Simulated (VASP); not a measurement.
Computed with revPBE GGA, VASP's PBE PAW potentials (set 64) (plane waves; VASP 6.6.1).

The input files of a VASP run:

**INCAR**
```
SYSTEM = SiC
PREC = Accurate
ENCUT = 520
EDIFF = 1E-6
NELM = 100
ALGO = Normal
LREAL = .FALSE.
LASPH = .TRUE.
ISMEAR = 0
SIGMA = 0.05
GGA = RE
LWAVE = .FALSE.
LCHARG = .FALSE.
IBRION = 2
ISIF = 3
NSW = 60
EDIFFG = -0.02
```

File POSCAR:
```
SiC
1
    1.5507128833    -2.6859132530    -0.0000000000
    1.5507128833     2.6859132530     0.0000000000
    0.0000000000    -0.0000000000     5.0920365769
Si C
2 2
Direct
  0.6666670000   0.3333330000   0.4995668419
  0.3333330000   0.6666670000   0.9995668419
  0.6666670000   0.3333330000   0.8754331581
  0.3333330000   0.6666670000   0.3754331581
```

File KPOINTS:
```
Automatic mesh
0
Gamma
7 7 4
0 0 0
```

POTCAR, in this order: Si C (PBE.64 set). Program: vasp_std.

Output of the run:

**OSZICAR**
```
       N       E                     dE             d eps       ncg     rms          rms(c)
DAV:   1     0.395298196473E+02    0.39530E+02   -0.75758E+03   576   0.120E+03
DAV:   2    -0.293308438289E+02   -0.68861E+02   -0.62901E+02   860   0.188E+02
DAV:   3    -0.323239904755E+02   -0.29931E+01   -0.29766E+01   752   0.400E+01
DAV:   4    -0.323587763950E+02   -0.34786E-01   -0.34760E-01   692   0.508E+00
DAV:   5    -0.323593948758E+02   -0.61848E-03   -0.61836E-03   752   0.639E-01    0.126E+01
DAV:   6    -0.289713852851E+02    0.33880E+01   -0.99796E+00   700   0.200E+01    0.586E+00
DAV:   7    -0.288949244497E+02    0.76461E-01   -0.89095E-01   736   0.625E+00    0.253E+00
DAV:   8    -0.288870690753E+02    0.78554E-02   -0.44485E-02   656   0.160E+00    0.548E-01
DAV:   9    -0.288874049433E+02   -0.33587E-03   -0.67922E-03   700   0.653E-01    0.148E-01
DAV:  10    -0.288878400401E+02   -0.43510E-03   -0.82915E-04   664   0.217E-01    0.514E-02
DAV:  11    -0.288878647460E+02   -0.24706E-04   -0.15330E-04   692   0.951E-02    0.900E-03
DAV:  12    -0.288878671012E+02   -0.23552E-05   -0.54920E-06   708   0.194E-02    0.313E-03
DAV:  13    -0.288878676732E+02   -0.57197E-06   -0.57801E-07   464   0.657E-03
   1 F= -.28887868E+02 E0= -.28887868E+02  d E =-.288879E+02
```

File OUTCAR:
```
------------------------ aborting loop because EDIFF is reached ----------------------------------------
  FORCE on cell =-STRESS in cart. coord.  units (eV):
  Direction    XX          YY          ZZ          XY          YZ          ZX
  --------------------------------------------------------------------------------------
  Total        0.0239166      0.0239166     -0.0670818      0.0000000      0.0000000      0.0000000
  in kB        0.9033674      0.9033672     -2.5337882      0.0000000      0.0000000      0.0000000
  external PRESSURE =      -0.2423512 kB  Pullay stress =       0.0000000 kB
  volume of cell :       42.42
      direct lattice vectors                 reciprocal lattice vectors
     1.550712883 -2.685913253  0.000000000     0.322432351 -0.186156422  0.000000000
     1.550712883  2.685913253  0.000000000     0.322432351  0.186156422  0.000000000
     0.000000000  0.000000000  5.092036577     0.000000000  0.000000000  0.196385078
  FREE ENERGIE OF THE ION-ELECTRON SYSTEM (eV)
  ---------------------------------------------------
  free  energy   TOTEN  =       -28.8878676732 eV

  energy  without entropy=      -28.8878676732  energy(sigma->0) =      -28.88786767

 reached required accuracy - stopping structural energy minimisation
```
(Selected blocks of OUTCAR.)

File OUTCAR:
```
 val. band max:        8.0455174837   @ k =   0.0000   0.0000   0.0000

 cond. band min:      10.6909328854   @ k =   0.2857   0.2857   0.0000


 Fermi energy:         8.2568255688

 k-point     1 :       0.0000    0.0000    0.0000
  band No.  band energies     occupation
      1      -7.3399      2.00000
      2      -3.8838      2.00000
      3      -0.4974      2.00000
      4       6.7461      2.00000
      5       6.7461      2.00000
      6       7.9361      2.00000
      7       8.0455      2.00000
      8       8.0455      2.00000
      9      12.6724      0.00000
     10      13.9991      0.00000
     11      14.5977      0.00000
     12      14.5977      0.00000

 k-point     2 :       0.1429    0.0000    0.0000
  band No.  band energies     occupation
      1      -6.9946      2.00000
      2      -3.5923      2.00000
      3      -0.1847      2.00000
      4       5.0559      2.00000
      5       6.2195      2.00000
      6       6.8233      2.00000
      7       7.6827      2.00000
      8       7.8355      2.00000
      9      13.0290      0.00000
     10      14.4263      0.00000
     11      14.8703      0.00000
     12      15.2203      0.00000

 k-point     3 :       0.2857    0.0000    0.0000
  band No.  band energies     occupation
      1      -5.9918      2.00000
      2      -2.8278      2.00000
      3       0.5921      2.00000
      4       2.4359      2.00000
      5       4.4834      2.00000
      6       5.3717      2.00000
      7       6.7310      2.00000
      8       7.3075      2.00000
      9      11.7397      0.00000
     10      13.4019      0.00000
     11      15.1020      0.00000
     12      15.5216      0.00000

 k-point     4 :       0.4286    0.0000    0.0000
  band No.  band energies     occupation
      1      -4.5438      2.00000
      2      -2.4475      2.00000
      3       0.3132      2.00000
      4       2.1993      2.00000
      5       2.4985      2.00000
      6       4.8522      2.00000
...
```

The compound is SiC in the wurtzite structure, the rare 2H polytype. It was relaxed first. The start is the result of an earlier pass. The band edges are those on the 7×7×4 mesh, which misses the K point (1/3, 1/3, 0), where the conduction band of 2H-SiC has its minimum. The gap between them is therefore too wide.
